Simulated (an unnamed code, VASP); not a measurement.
# Cross-check of Si63O (O_Si (A centre)) between VASP and the unnamed code

Aim: how closely do two programs agree when they are given the same cell, functional and k mesh? Of the first pair: The structure shown is the start of the unnamed-code relaxation below; VASP solves that cell, so the two are compared at the walk's first step.

Method: plane waves, with VASP 6.6.1 beside it; PBE, in the unnamed code.

### Step 1. Set-up

The cell holds 64 atoms: 63 Si and 1 O. Cell: a = 10.940 Å, b = 10.940 Å, c = 10.940 Å, α = 90.0°, β = 90.0°, γ = 90.0°. It derives from Si (Si (Fd-3m)). Nearest the centre at fractional (0.500, 0.500, 0.500): O64 at 0.30 Å, Si16 at 2.11 Å, Si38 at 2.46 Å, Si60 at 2.51 Å, Si23 at 2.53 Å, Si19 at 3.60 Å, Si12 at 3.60 Å, Si50 at 3.65 Å.

Coordinates:

```
Si O
1.0
    10.93957    0.00000    0.00000
     0.00000   10.93957    0.00000
     0.00000    0.00000   10.93957
Si O
63 1
Direct
  0.99553 0.00341 0.97316
  0.01107 0.26362 0.27107
  0.26302 0.01029 0.22817
  0.26977 0.23100 0.99992
  0.12198 0.12392 0.09776
  0.10517 0.38526 0.39092
  0.37888 0.12223 0.40201
  0.39999 0.38624 0.12605
  0.02183 0.98835 0.51183
  0.97389 0.24189 0.75210
  0.24176 0.00102 0.72387
  0.27424 0.26066 0.49287
  0.14577 0.12862 0.60746
  0.13970 0.38286 0.89677
  0.39914 0.13765 0.87806
  0.39479 0.39382 0.62254
  0.01669 0.51073 0.98107
  0.97994 0.73170 0.24613
  0.26960 0.48916 0.26582
  0.23210 0.75782 0.01925
  0.13365 0.64007 0.14621
  0.14039 0.89640 0.38258
  0.34977 0.61636 0.36861
  0.36018 0.85444 0.11452
  0.99333 0.48204 0.48038
  0.98398 0.73327 0.73531
  0.26011 0.52435 0.74244
  0.24354 0.72558 0.51067
  0.13752 0.60197 0.63307
  0.10196 0.88229 0.88796
  0.38639 0.60071 0.88068
  0.34942 0.86774 0.63172
  0.51714 0.01715 0.98720
  0.48926 0.22482 0.25165
  0.76290 0.02296 0.25764
  0.73638 0.22997 0.98713
  0.62755 0.12970 0.15190
  0.64895 0.38835 0.37443
  0.85576 0.11333 0.39067
  0.89010 0.39410 0.13762
  0.52729 0.99969 0.50272
  0.51911 0.26906 0.74517
  0.72637 0.98653 0.74654
  0.74941 0.26838 0.52034
  0.62047 0.13740 0.64903
  0.61595 0.34918 0.87316
  0.85060 0.13712 0.87191
  0.87484 0.39684 0.60842
  0.49819 0.48376 0.02202
  0.50421 0.72294 0.25141
  0.73028 0.50137 0.23099
  0.76609 0.75726 0.02099
  0.64697 0.63578 0.11261
  0.63198 0.89581 0.35857
  0.90185 0.62993 0.37240
  0.88568 0.88815 0.10343
  0.48957 0.72745 0.76160
  0.74480 0.48853 0.77436
  0.73055 0.75495 0.48132
  0.64760 0.61259 0.63434
  0.60127 0.88211 0.88676
  0.89111 0.60655 0.86267
  0.88983 0.86274 0.64454
  0.48747 0.52251 0.49059
```

### Step 2. The unnamed code: relaxation, PBE

The unnamed code runs on its default PAW (the set named soft_2) files.

The two programs are compared at the cell with which this relaxation starts, whose forces are those of its first step.

input.yaml reads:

```yaml
crystal:
  lattice:
    - [5.46978413, 0.0, 0.0]
    - [0.0, 5.46978413, 0.0]
    - [0.0, 0.0, 5.46978413]
  atoms:
    - { symbol: Si, position: [0.0, 0.0, 0.0] }
    - { symbol: Si, position: [0.0, 0.5, 0.5] }
    - { symbol: Si, position: [0.5, 0.0, 0.5] }
    - { symbol: Si, position: [0.5, 0.5, 0.0] }
    - { symbol: Si, position: [0.25, 0.25, 0.25] }
    - { symbol: Si, position: [0.25, 0.75, 0.75] }
    - { symbol: Si, position: [0.75, 0.25, 0.75] }
    - { symbol: Si, position: [0.75, 0.75, 0.25] }
  supercell: [2, 2, 2]
  defects: [{ substitution: { at: 56, symbol: O } }]
basis:
  ecutwfc: 420
  xc_grid: 2
hamiltonian:
  xc: pbe
kpoints:
  mp_grid: { grid: [1, 1, 1] }
scf:
  occupations: { method: fermi_dirac, width: 0.01 }
  max_iter: 80
output:
  forces: true
  charged_corrections: { epsilon: 12.98, static_epsilon: 12.98 }
relax:
  f_tol: 0.01
  max_steps: 80
  random_displacement: { amplitude: 0.3, seed: 3808 }
checkpoint:
  write: "../q0.relax_smeared.run"
  compress: false
  write_wavefunctions: true
  write_every: 100000
```

The run is started by

```console
> dft run input.yaml --threads 4 --pin off --max-ram 9420MiB --backend cpu --events-out ev --progress --plain --runs-dir out
```

Numbers of over 12 decimals in the logs are rounded to 6 here.

What it wrote:

```text
Engine: dft, aarch64-unknown-linux-gnu
Pseudopotentials: kind: paw
Pseudopotential: Si, paw, valence charge 4, recommended cutoff 420 eV (normal), Si.paw
Pseudopotential: O, paw, valence charge 6, recommended cutoff 420 eV (normal), O.paw
Functional definition: PBE
  parameter kappa = 0.804
  parameter beta = 0.066725
  exchange = pbe_x(kappa = kappa, mu = beta*pi^2/3)
  correlation = pbe_c(beta = beta)
Crystal: 64 atoms, lattice volume = 1309.184 Å³
Basis set: ecut = 420 eV, 25677 PW (Γ), exchange–correlation on 150×150×150 points (8 copies of the dense FFT grid, shifted against one another)
Bands: 193, of which v1, the nominal top of the filled ones, is band 129 counted from 1 (128 counted from 0)
Symmetry: 1 space group operations
k-points: 1
Non-local potential: Si, projectors of the file, l = 0: 2, l = 1: 2, l = 2: 2
Non-local potential: O, projectors of the file, l = 0: 2, l = 1: 2, l = 2: 1
PAW form: soft (Blöchl's): semilocal exchange-correlation on the pseudo side does not see the compensation charge
PAW one-centre angular grid: Si, 110 points (default); XC on 64 Gauss nodes
PAW one-centre angular grid: O, 110 points (default); XC on 64 Gauss nodes
Initial density: superposition of atomic densities (neutral atoms: chi_scale 0, normalization atom), corrected by the library's trained network
Initial wavefunctions: pseudopotential atomic-orbital guess
Functional: x = pbe(κ = 0.804, μ = 0.219515), c = pbe(β = 0.066725)
SCF iter   1: F=—  HF=-40581.702066 eV  |F-HF|=—  |Δ(HF+E_count)|=         —  Δρ=4.43e-3  dr2=6.04e-1  ethr=1.77e-3  ⟨swp⟩=6.0  Hψ=892  notcnv=0  defer=35
preconditioner: auto → Resta (q_TF=auto, 2.081 Å⁻¹)  ε∞=5.8  [insulator: Δε(μ)=0.100 eV  Ē_g=7.517 eV  σ=0.010 eV  W_gap=0.99  n_scr=202 (ndim 8)  ℏωp=16.4 eV  f_vac=0.000  D(μ)=2.71/eV (n_scr^D=6)  ε∞_Penn≈5.8]
SCF iter   2: F=—  HF=-40581.622920 eV  |F-HF|=—  |Δ(HF+E_count)|=   7.91e-2  Δρ=2.48e-3  dr2=1.60e-1  ethr=2.34e-4  ⟨swp⟩=1.0  Hψ=222  notcnv=0  defer=51
SCF iter   3: F=—  HF=-40581.597530 eV  |F-HF|=—  |Δ(HF+E_count)|=   2.54e-2  Δρ=4.10e-4  dr2=3.87e-3  ethr=6.19e-5  ⟨swp⟩=4.0  Hψ=275  notcnv=0  defer=55
SCF iter   4: F=—  HF=-40581.598612 eV  |F-HF|=—  |Δ(HF+E_count)|=   1.08e-3  Δρ=1.30e-4  dr2=5.15e-4  ethr=1.50e-6  ⟨swp⟩=2.0  Hψ=218  notcnv=0  defer=55
SCF iter   5: F=—  HF=-40581.598178 eV  |F-HF|=—  |Δ(HF+E_count)|=   4.34e-4  Δρ=4.39e-5  dr2=8.22e-5  ethr=1.99e-7  ⟨swp⟩=2.0  Hψ=265  notcnv=0  defer=55
SCF iter   6: F=—  HF=-40581.598205 eV  |F-HF|=—  |Δ(HF+E_count)|=   2.67e-5  Δρ=1.71e-5  dr2=1.49e-5  ethr=3.19e-8  ⟨swp⟩=2.0  Hψ=206  notcnv=0  defer=55
SCF iter   7: F=-40581.598208 eV  HF=-40581.598208 eV  |F-HF|=1.94e-7  |Δ(HF+E_count)|=   3.45e-6  Δρ=4.64e-6  dr2=5.98e-7  ethr=9.69e-10  ⟨swp⟩=3.0  Hψ=592  notcnv=0
SCF 1 converged in 7 iterations: F = -40581.598208 eV  dr2 = 5.98e-7
  greatest PAW one-centre occupation: 0.883 electrons in one spin orbital (limit 2), on the O atom at site 56 (counted from 0), in its partial waves of l = 0
relax step   1: F+E_penalty+E_count = -40581.59820834 eV  Δ(F+E_penalty+E_count) = +0.000e0 eV  max|allowed force component| = 9.278e0 eV/Å  Δτ_max = 0.0000 Å  (7 SCF iters, dr2 threshold 2.50e-6 eV, accepted)
Initial density: handed on by an earlier stage of this run
Initial wavefunctions: those handed on with the density
iter 1 solved again at ethr=1.72e-3 eV; its pass at ethr=3.10e-3 eV (dr2=4.45e0 eV) is discarded
SCF iter   1: F=—  HF=-40607.342404 eV  |F-HF|=—  |Δ(HF+E_count)|=         —  Δρ=1.40e-2  dr2=4.45e0  ethr=1.72e-3  ⟨swp⟩=1.0  Hψ=960  notcnv=0  defer=43
preconditioner: auto → Resta (q_TF=auto, 2.081 Å⁻¹)  ε∞=5.6  [insulator: Δε(μ)=0.190 eV  Ē_g=7.652 eV  σ=0.010 eV  W_gap=1.00  n_scr=202 (ndim 8)  ℏωp=16.4 eV  f_vac=0.000  D(μ)=0.03/eV (n_scr^D=0)  ε∞_Penn≈5.6]
SCF iter   2: F=—  HF=-40606.365322 eV  |F-HF|=—  |Δ(HF+E_count)|=   9.77e-1  Δρ=6.96e-3  dr2=9.32e-1  ethr=1.72e-3  ⟨swp⟩=2.0  Hψ=246  notcnv=0  defer=43
SCF iter   3: F=—  HF=-40606.150503 eV  |F-HF|=—  |Δ(HF+E_count)|=   2.15e-1  Δρ=1.01e-3  dr2=2.07e-2  ethr=3.61e-4  ⟨swp⟩=3.0  Hψ=269  notcnv=0  defer=52
SCF iter   4: F=—  HF=-40606.152349 eV  |F-HF|=—  |Δ(HF+E_count)|=   1.85e-3  Δρ=4.60e-4  dr2=6.70e-3  ethr=8.01e-6  ⟨swp⟩=2.0  Hψ=332  notcnv=0  defer=52
SCF iter   5: F=—  HF=-40606.152051 eV  |F-HF|=—  |Δ(HF+E_count)|=   2.99e-4  Δρ=1.22e-4  dr2=4.13e-4  ethr=2.60e-6  ⟨swp⟩=2.0  Hψ=145  notcnv=0  defer=52
SCF iter   6: F=—  HF=-40606.152154 eV  |F-HF|=—  |Δ(HF+E_count)|=   1.04e-4  Δρ=3.04e-5  dr2=2.14e-5  ethr=1.60e-7  ⟨swp⟩=3.0  Hψ=314  notcnv=0  defer=52
SCF iter   7: F=-40606.152169 eV  HF=-40606.152169 eV  |F-HF|=2.88e-7  |Δ(HF+E_count)|=   1.49e-5  Δρ=9.62e-6  dr2=2.76e-6  ethr=8.29e-9  ⟨swp⟩=3.0  Hψ=433  notcnv=0
SCF 2 converged in 7 iterations: F = -40606.152169 eV  dr2 = 2.76e-6
[...]
atom  38  Si     0.00049106     0.00097319     0.00306070
  atom  39  Si    -0.00036331    -0.00032006     0.00273180
  atom  40  Si    -0.00064514     0.00046324    -0.00324850
  atom  41  Si     0.00027591     0.00038847    -0.00021718
  atom  42  Si     0.00124845    -0.00514852     0.00334905
  atom  43  Si    -0.00122962     0.00445046     0.00332532
  atom  44  Si    -0.00431081    -0.00609302     0.00226336
  atom  45  Si     0.00619724    -0.00082682     0.00040768
  atom  46  Si     0.00540296     0.00008135     0.00254180
  atom  47  Si    -0.00029635    -0.00023834    -0.00059251
  atom  48  Si     0.00631124     0.00160861    -0.00139757
  atom  49  Si     0.00021645     0.00115130    -0.00185972
  atom  50  Si    -0.00016292     0.00219609    -0.00492678
  atom  51  Si    -0.00527655     0.00101293    -0.00469564
  atom  52  Si    -0.00174077     0.00289641     0.00255125
  atom  53  Si     0.00666543     0.00125039    -0.00330645
  atom  54  Si     0.00607927     0.00466372    -0.00039955
  atom  55  Si     0.00725446     0.00007699     0.00291896
  atom  56  Si     0.00144548    -0.00007944    -0.00104654
  atom  57  O      0.00123730    -0.00409584    -0.00270826
  atom  58  Si     0.00536894    -0.00144822     0.00040196
  atom  59  Si    -0.00306076    -0.00288255     0.00612183
  atom  60  Si    -0.00460759     0.00142840    -0.00200556
  atom  61  Si    -0.00214074     0.00068602     0.00152371
  atom  62  Si     0.00296405     0.00293014     0.00375865
  atom  63  Si    -0.00110894    -0.00164580     0.00259235
  atom  64  Si    -0.00134695     0.00425051    -0.00031229
  max |Σ_I F_I| component: 4.15e-5 eV/Å
--- Band table (eV) ---
  k-point 0: bands = [... 125 lower, 5.4412, 5.7693, 5.7833, 5.9276, 6.5891, 6.6924, 6.7580, 6.7642, ... 60 higher]
--- Relaxed structure (11 steps of the walk, 11 accepted, 0 SCFs on fresh bases) ---
  F+E_penalty+E_count = -40616.02111526 eV   max|allowed force component| = 7.477e-3 eV/Å
  atoms:
    - { symbol: Si, position: [0.00293849, 0.000190078, 0.00104015] }
    - { symbol: Si, position: [0.00137229, 0.247452, 0.248299] }
    - { symbol: Si, position: [0.255229, -0.00125348, 0.250546] }
    - { symbol: Si, position: [0.255238, 0.249682, -0.000440994] }
    - { symbol: Si, position: [0.130514, 0.123965, 0.124802] }
    - { symbol: Si, position: [0.124208, 0.372645, 0.373501] }
    - { symbol: Si, position: [0.378294, 0.125421, 0.375877] }
    - { symbol: Si, position: [0.378268, 0.375097, 0.126204] }
    - { symbol: Si, position: [0.00528892, 0.000214147, 0.501058] }
    - { symbol: Si, position: [0.00429437, 0.250157, 0.751056] }
    - { symbol: Si, position: [0.255285, 0.00161853, 0.751507] }
    - { symbol: Si, position: [0.251319, 0.250781, 0.498178] }
    - { symbol: Si, position: [0.130406, 0.125880, 0.626957] }
    - { symbol: Si, position: [0.130353, 0.374287, 0.875368] }
    - { symbol: Si, position: [0.381374, 0.131071, 0.870140] }
    - { symbol: Si, position: [0.370024, 0.393934, 0.607285] }
    - { symbol: Si, position: [0.00528042, 0.500203, 0.00104915] }
    - { symbol: Si, position: [0.00427183, 0.750254, 0.250975] }
    - { symbol: Si, position: [0.251254, 0.497330, 0.251571] }
    - { symbol: Si, position: [0.255269, 0.750692, 0.0024491] }
    - { symbol: Si, position: [0.130379, 0.626145, 0.126709] }
    - { symbol: Si, position: [0.130333, 0.874510, 0.375109] }
    - { symbol: Si, position: [0.369934, 0.606407, 0.394762] }
    - { symbol: Si, position: [0.381329, 0.869317, 0.131923] }
[...]
- { symbol: Si, position: [0.878259, 0.874726, 0.126481] }
    - { symbol: O, position: [0.412030, 0.500384, 0.501212] }
    - { symbol: Si, position: [0.502697, 0.748822, 0.749581] }
    - { symbol: Si, position: [0.755875, 0.500341, 0.752333] }
    - { symbol: Si, position: [0.755908, 0.751572, 0.501128] }
    - { symbol: Si, position: [0.640258, 0.632185, 0.632947] }
    - { symbol: Si, position: [0.629629, 0.874749, 0.875569] }
    - { symbol: Si, position: [0.879073, 0.626651, 0.878646] }
    - { symbol: Si, position: [0.879097, 0.877803, 0.627482] }
```

Run time: 67 s. Hardware: 4 threads of Arm Neoverse V2, shared host; peak memory 1.1 GiB.

### Step 3. VASP: single point, PBE, start cell, pair 1

The same cell, functional, mesh and smearing now go to VASP, with its own data sets.

Lines of VASP's logs that name or quote its potential files are left out.

INCAR reads:

```
SYSTEM = Si63O
PREC = Accurate
ENCUT = 520
EDIFF = 1E-06
NELM = 120
ISMEAR = -1
SIGMA = 0.01
LREAL = Auto
ALGO = Normal
GGA = PE
NBANDS = 176
LORBIT = 11
LWAVE = .FALSE.
LCHARG = .FALSE.
ISIF = 2
LASPH = .TRUE.
GGA_COMPAT = .FALSE.
EFERMI = MIDGAP
NCORE = 2
```

POSCAR reads:

```
Si63O
1.0
   10.9395682521      0.0000000000      0.0000000000
    0.0000000000     10.9395682521      0.0000000000
    0.0000000000      0.0000000000     10.9395682521
Si O
63 1
Direct
    0.9955340102      0.0034090925      0.9731583557
    0.0110739288      0.2636239323      0.2710664563
    0.2630230859      0.0102861463      0.2281679626
    0.2697703357      0.2309955879      0.9999191010
    0.1219834247      0.1239161335      0.0977645530
    0.1051669475      0.3852619137      0.3909179870
    0.3788764698      0.1222346229      0.4020068159
    0.3999923854      0.3862391918      0.1260494901
    0.0218252672      0.9883463408      0.5118275119
    0.9738876349      0.2418909905      0.7521041791
    0.2417550619      0.0010226181      0.7238654047
    0.2742377881      0.2606634864      0.4928682628
    0.1457670873      0.1286225350      0.6074600795
    0.1397041423      0.3828554202      0.8967743309
    0.3991407978      0.1376456516      0.8780582358
    0.3947920887      0.3938219407      0.6225408392
    0.0166926149      0.5107326790      0.9810735675
    0.9799406160      0.7317048366      0.2461333883
    0.2695987567      0.4891565989      0.2658225565
    0.2321030356      0.7578193955      0.0192509426
    0.1336544520      0.6400701416      0.1462139970
    0.1403876245      0.8963950655      0.3825839287
    0.3497671857      0.6163644528      0.3686145474
    0.3601843244      0.8544384737      0.1145233497
    0.9933288958      0.4820352027      0.4803834922
    0.9839825489      0.7332729058      0.7353137541
    0.2601108137      0.5243454648      0.7424426461
    0.2435423354      0.7255756184      0.5106673199
    0.1375160304      0.6019727514      0.6330707794
    0.1019603310      0.8822903041      0.8879641112
    0.3863893805      0.6007091732      0.8806817397
    0.3494211025      0.8677444833      0.6317169783
    0.5171441751      0.0171534192      0.9871984893
    0.4892583397      0.2248219439      0.2516511563
    0.7629025029      0.0229605954      0.2576404237
    0.7363824435      0.2299737926      0.9871331302
    0.6275477095      0.1296972575      0.1518976766
    0.6489482799      0.3883488728      0.3744268426
    0.8557597324      0.1133275986      0.3906719078
    0.8901010328      0.3940951691      0.1376243527
    0.5272860745      0.9996850881      0.5027223994
    0.5191142712      0.2690616240      0.7451687134
    0.7263670574      0.9865268906      0.7465356778
    0.7494114769      0.2683831695      0.5203410106
    0.6204678140      0.1374025890      0.6490349378
    0.6159464290      0.3491795939      0.8731609676
    0.8505960917      0.1371213164      0.8719073532
    0.8748408328      0.3968430837      0.6084199894
    0.4981879426      0.4837608650      0.0220238125
    0.5042079242      0.7229382200      0.2514120244
    0.7302843966      0.5013664044      0.2309876351
    0.7660924825      0.7572555707      0.0209864772
    0.6469664832      0.6357755480      0.1126144078
    0.6319823452      0.8958148781      0.3585674416
    0.9018519536      0.6299273281      0.3724040937
    0.8856783720      0.8881492191      0.1034335153
    0.4895686810      0.7274483615      0.7616040056
    0.7447954812      0.4885324427      0.7743608161
    0.7305471126      0.7549505437      0.4813152474
    0.6475971297      0.6125856931      0.6343434073
    0.6012685189      0.8821097668      0.8867604988
    0.8911128644      0.6065495317      0.8626712483
    0.8898306383      0.8627415436      0.6445403363
    0.4874700607      0.5225060869      0.4905914819
```

KPOINTS reads:

```
Automatic mesh
0
Gamma
1 1 1
0 0 0
```

The projector-augmented-wave data sets are Si and O (PBE family, release 64).

The run is started by

```console
> mpirun -np 8 vasp_gam
```

What it wrote:

```text
[banner, memory and clock lines left out]
running    8 mpi-ranks, on    1 nodes
[...]
LDA part: xc-table for (Slater+PW92), standard interpolation
 POSCAR, INCAR and KPOINTS ok, starting setup
[...]
entering main loop
       N       E                     dE             d eps       ncg     rms          rms(c)
DAV:   1     0.132991440454E+04    0.13299E+04   -0.11274E+05   352   0.129E+03
DAV:   2    -0.140755149990E+03   -0.14707E+04   -0.13594E+04   456   0.213E+02
DAV:   3    -0.311456325815E+03   -0.17070E+03   -0.16327E+03   440   0.650E+01
DAV:   4    -0.317610595676E+03   -0.61543E+01   -0.60972E+01   432   0.143E+01
[...]
DAV:  16    -0.307444039096E+03   -0.61050E-05   -0.10001E-05   456   0.866E-03    0.710E-03
DAV:  17    -0.307444040268E+03   -0.11724E-05   -0.34097E-06   336   0.386E-03    0.427E-03
DAV:  18    -0.307444040344E+03   -0.76281E-07   -0.14937E-06   248   0.279E-03
   1 F= -.30744404E+03 E0= -.30744050E+03  d E =-.708559E-02
```

OUTCAR, selected parts (step 3):

```text
  Total       47.6625076     47.0357107     51.5234298     -9.2157619      8.9196379    -14.9372450
  in kB       58.3293213     57.5622480     63.0543134    -11.2782387     10.9158425    -18.2801830
  external PRESSURE =      59.6486276 kB  Pullay stress =       0.0000000 kB

 POSITION                                       TOTAL-FORCE (eV/Angst)
 -----------------------------------------------------------------------------------
     10.89071      0.03729     10.64593        -2.913636      4.486084      2.235912
      0.12114      2.88393      2.96535        -2.461648     -2.860731     -2.495659
      2.87736      0.11253      2.49606        -0.783276     -0.507247      1.137499
      2.95117      2.52699     10.93868        -0.739636      2.801196      0.234083
      1.33445      1.35559      1.06950         0.074143      0.237087      2.232287
      1.15048      4.21460      4.27647         9.241066     -4.382600     -4.090701
      4.14475      1.33719      4.39778         1.005404     -2.065779     -2.387916
      4.37574      4.22529      1.37893        -5.970289     -6.827945      5.917354
      0.23876     10.81208      5.59917        -2.703704      1.048059      0.340195
     10.65391      2.64618      8.22769         2.833793      1.855819     -1.658482
      2.64470      0.01119      7.91878        -0.149079      0.421535      4.411065
      3.00004      2.85155      5.39177        -2.200894      2.060368      1.559899
      1.59463      1.40708      6.64535        -1.674761      1.967775      0.376202
      1.52830      4.18827      9.81032         1.242439     -1.976949     -2.577238
[...]
-----------------------------------------------------------------------------------
    total drift:                               -0.010268      0.003481     -0.001850

  FREE ENERGIE OF THE ION-ELECTRON SYSTEM (eV)
  ---------------------------------------------------
  free  energy   TOTEN  =      -307.4440403442 eV

  energy  without entropy=     -307.4369547501  energy(sigma->0) =     -307.44049755

[... 2 further parts left out ...]
```

The run ends at a pressure of 5.96 GPa, with forces up to 11 eV/Å.

### Step 4. Comparison

Known differences besides the potentials themselves: the cutoff is 420 eV in the unnamed code and 520 eV in VASP (PREC = Accurate, projectors in real space). Total energies have different zeros and are not compared.

Forces on 7 of the 64 atoms, those with the largest forces and the largest differences (eV/Å; atoms numbered as in POSCAR):

```
atom        unnamed x, y, z           VASP x, y, z
 Si6  9.278, -4.406, -4.110  9.241, -4.383, -4.091
 Si8  -6.003, -6.857, 5.951  -5.970, -6.828, 5.917
Si18   3.302, 5.217, -4.028   3.293, 5.197, -4.004
Si25   -3.042, 6.405, 4.487   -3.014, 6.373, 4.464
Si30  4.167, -4.297, -4.612  4.150, -4.278, -4.599
Si46    3.126, 4.579, 5.186    3.110, 4.566, 5.160
Si49   6.128, 5.284, -6.530   6.092, 5.253, -6.497
```

The forces differ by 12 meV/Å r.m.s., which is 0.4 % of the r.m.s. force of 2.888 eV/Å (both taken over all components).

(Continued in part 2 of 3.)

[Lines on the potential files, build, host, timing and source positions are cut from VASP's logs without a mark.]

[Logs are printed without paths, hosts, clocks, repeated set-up lines and the standing remarks that a program may print on its own settings, such as how far it seeks lower states.]

[Hosts, paths, dates, database ids (printed as entryN), source tags and the programs' standing remarks are cut or masked in the printed files.]

[VASP runs that did not converge can be left out without a line of their own.]
